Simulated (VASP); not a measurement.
All values below come from PBEsol GGA, VASP's PBE PAW potentials (set 64) (plane waves; VASP).

The input files of a VASP run:

KPOINTS:
```
k-points along high-symmetry lines
15
Line-mode
Reciprocal
  0.000000   0.000000   0.000000 ! GAMMA
  0.000000   0.500000   0.000000 ! X

  0.000000   0.500000   0.000000 ! X
  0.500000   0.500000   0.000000 ! M

  0.500000   0.500000   0.000000 ! M
  0.000000   0.000000   0.000000 ! GAMMA

  0.000000   0.000000   0.000000 ! GAMMA
  0.500000   0.500000   0.500000 ! R

  0.500000   0.500000   0.500000 ! R
  0.000000   0.500000   0.000000 ! X

  0.500000   0.500000   0.500000 ! R
  0.500000   0.500000   0.000000 ! M
```

POSCAR:
```
ZrAl3
4.070690
  1.0000000082   0.0000000000   0.0000000000
  0.0000000000   1.0000000082   0.0000000000
  0.0000000000   0.0000000000   1.0000000082
Zr Al
1 3
Direct
  0.0000000000   0.0000000000   0.0000000000
  0.0000000000   0.5000000000   0.5000000000
  0.5000000000   0.0000000000   0.5000000000
  0.5000000000   0.5000000000   0.0000000000
```

### INCAR
```
SYSTEM = ZrAl3
PREC = Accurate
ENCUT = 400
EDIFF = 1E-7
NELM = 100
ALGO = Normal
LREAL = .FALSE.
LASPH = .TRUE.
ISMEAR = 0
SIGMA = 0.05
GGA = PS
LMAXMIX = 4
LWAVE = .FALSE.
LCHARG = .FALSE.
LORBIT = 11
ICHARG = 11
```

POTCAR, in this order: Zr_sv Al (PBE.64 set). Program: vasp_std. Read from the step before: CHGCAR.

The run wrote:

**OUTCAR**
```
 ion  position               nearest neighbor table
   1  0.000  0.000  0.000-   2 2.88   3 2.88   4 2.88   2 2.88   3 2.88   2 2.88   4 2.88   2 2.88
                             3 2.88   4 2.88   3 2.88   4 2.88
   2  0.000  0.500  0.500-   1 2.88   3 2.88   4 2.88   1 2.88   4 2.88   1 2.88   3 2.88   1 2.88
                             3 2.88   4 2.88   4 2.88   3 2.88
   3  0.500  0.000  0.500-   1 2.88   2 2.88   4 2.88   1 2.88   4 2.88   2 2.88   4 2.88   4 2.88
                             1 2.88   2 2.88   1 2.88   2 2.88
   4  0.500  0.500  0.000-   1 2.88   2 2.88   3 2.88   2 2.88   3 2.88   1 2.88   3 2.88   3 2.88
                             1 2.88   2 2.88   2 2.88   1 2.88
  LATTYP: Found a simple cubic cell.
 ALAT       =     4.0706900332
 Subroutine PRICEL returns:
 Original cell was already a primitive cell.
 Subroutine GETGRP returns: Found 48 space group operations
The static configuration has the point symmetry O_h .
The dynamic configuration has the point symmetry O_h .
 Subroutine INISYM returns: Found 48 space group operations
   k-points           NKPTS =     90   k-points in BZ     NKDIM =     90   number of bands    NBANDS=     14
   number of dos      NEDOS =    301   number of ions     NIONS =      4
   total plane-waves  NPLWV =  21952
   dimension x,y,z NGX =    28 NGY =   28 NGZ =   28
   dimension x,y,z NGXF=    56 NGYF=   56 NGZF=   56
   ions per type =               1   3
   PREC   = accura    normal or accurate (medium, high low for compatibility)
   ISTART =      0    job   : 0-new  1-cont  2-samecut
...
```

### OSZICAR
```
       N       E                     dE             d eps       ncg     rms          rms(c)
DAV:   1     0.904064309729E+02    0.90406E+02   -0.84329E+03  2520   0.108E+03
DAV:   2    -0.184437100238E+02   -0.10885E+03   -0.10678E+03  3204   0.259E+02
DAV:   3    -0.230287671562E+02   -0.45851E+01   -0.45203E+01  4522   0.453E+01
DAV:   4    -0.231076269978E+02   -0.78860E-01   -0.78598E-01  2962   0.580E+00
DAV:   5    -0.231097679919E+02   -0.21410E-02   -0.21388E-02  3908   0.771E-01
DAV:   6    -0.231097854581E+02   -0.17466E-04   -0.17465E-04  3106   0.732E-02
DAV:   7    -0.231097858060E+02   -0.34791E-06   -0.34698E-06  4018   0.852E-03
DAV:   8    -0.231097858085E+02   -0.24656E-08   -0.30303E-08  2330   0.823E-04
   1 F= -.23109786E+02 E0= -.23107258E+02  d E =-.505585E-02
```

OUTCAR:
```
 val. band max:        9.5131074107   @ k =   0.0357   0.0357   0.0000

 cond. band min:       9.5173856539   @ k =   0.0714   0.0714   0.0000



 k-point     1 :       0.0000    0.0000    0.0000
  band No.  band energies     occupation
      1     -39.4331      2.00000
      2     -17.5882      2.00000
      3     -17.5882      2.00000
      4     -17.5882      2.00000
      5      -1.1528      2.00000
      6       5.5731      2.00000
      7       5.5731      2.00000
      8       7.2958      2.00000
      9       7.2958      2.00000
     10       7.2958      2.00000
     11       9.5539      0.27998
     12       9.5539      0.27998
     13       9.5539      0.27998
     14      10.2900      0.00000

 k-point     2 :       0.0000    0.0357    0.0000
  band No.  band energies     occupation
      1     -39.4331      2.00000
      2     -17.5891      2.00000
      3     -17.5881      2.00000
      4     -17.5881      2.00000
      5      -1.1399      2.00000
      6       5.5179      2.00000
      7       5.5817      2.00000
      8       7.2861      2.00000
      9       7.2861      2.00000
     10       7.3111      2.00000
     11       9.5582      0.22949
     12       9.5582      0.22949
     13       9.5583      0.22885
     14      10.3494      0.00000

 k-point     3 :       0.0000    0.0714    0.0000
  band No.  band energies     occupation
      1     -39.4330      2.00000
      2     -17.5918      2.00000
      3     -17.5879      2.00000
      4     -17.5879      2.00000
      5      -1.1016      2.00000
      6       5.3598      2.00000
      7       5.6074      2.00000
      8       7.2578      2.00000
      9       7.2578      2.00000
     10       7.3593      2.00000
     11       9.5711      0.11706
     12       9.5713      0.11571
     13       9.5713      0.11571
     14      10.5163      0.00000

 k-point     4 :       0.0000    0.1071    0.0000
  band No.  band energies     occupation
      1     -39.4328      2.00000
...
```

The density is held fixed in this step, so its total energy and stress have no physical meaning.

The structure comes from a computed database's ZrAl3 entry (Pm-3m); how it stands against other phases isn't given here. It was relaxed first. The electron count is odd and the run is not spin-polarised, which forces a metal.
